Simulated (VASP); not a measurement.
For cubic LiCl (space group Fm-3m), PBE GGA, VASP's PBE PAW potentials (set 64) (VASP 6.6.1) gives ε∞ = 2.91, a static ε₀ = 16.91 and a transverse optical mode at 157 cm⁻¹.

Task: Estimate the longitudinal optical frequency at Γ.

Result: By the Lyddane-Sachs-Teller relation, ω_LO = ω_TO √(ε₀/ε∞) = 157 × √(16.91/2.91) = 378 cm⁻¹.

The structure is a typed LiCl crystal (Fm-3m). The cell was not relaxed at this level and is slightly stretched (computed pressure −1.7 GPa, which overstates the stretch because it includes Pulay stress from the 400 eV cutoff), which softens the transverse mode and raises ε₀ compared with the relaxed crystal. The run is one of a series of settings (EDIFF = 1E-8, IBRION = 8, LEPSILON = .TRUE., NSW = 1 against the base run), some of them coarse on purpose.
